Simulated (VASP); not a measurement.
## LiGeN: single point with PBE

LiGeN:

```
Li Ge N
1.0
     1.50388    0.86827    4.82245
    -1.50388    0.86827    4.82245
     0.00000   -1.73653    4.82245
Li Ge N
1 1 1
Direct
  0.99687 0.99687 0.99687
  0.48933 0.48933 0.48933
  0.75300 0.75300 0.75300
```

The cell was built by a generator and needn't be a form met in nature.

```
Program                : VASP 6.6.1
Task                   : single point
Functional             : PBE
Potentials or basis    : VASP PAW PBE potentials, release 64 (Li_sv, Ge_d, N)
Cutoff                 : 520 eV
k mesh                 : 10 × 10 × 10
Occupations            : gaussian, width 0.03 eV
Spin                   : no spin polarisation
Further INCAR settings : ALGO = Normal; EDIFF = 1e-06; NBANDS = 18
```

- Largest force: 0.004 eV/Å
- Band gap on the k mesh: 1.56 eV, indirect (least direct gap 2.39 eV)

Forces on the atoms (eV/Å):
```
Li   0.000  0.000  0.004
Ge   0.000  0.000 -0.003
N    0.000  0.000 -0.001
```

Levels at points of the mesh, in eV from the valence-band top:
```csv
k point,band 8,band 9,band 10,band 11,band 12,band 13,band 14,band 15
"(0.00, 0.00, 0.00)",-7.05,-2.47,-1.08,-1.08,3.45,7.10,8.28,8.28
"(0.50, 0.00, 0.00)",-8.50,-3.76,-2.64,-1.20,2.07,4.83,5.24,7.42
"(0.50, 0.50, 0.00)",-8.45,-4.13,-2.68,-1.02,1.57,5.55,7.73,8.19
"(0.50, 0.50, 0.50)",-7.68,-1.10,-1.10,-0.42,2.39,6.68,8.40,8.40
```

Run time: 42 s on 4 MPI ranks on Intel(R) Xeon(R) Platinum 8559C (Emerald Rapids) (shared host), peak memory 0.28 GiB a rank.

 A k mesh can miss the band edges.
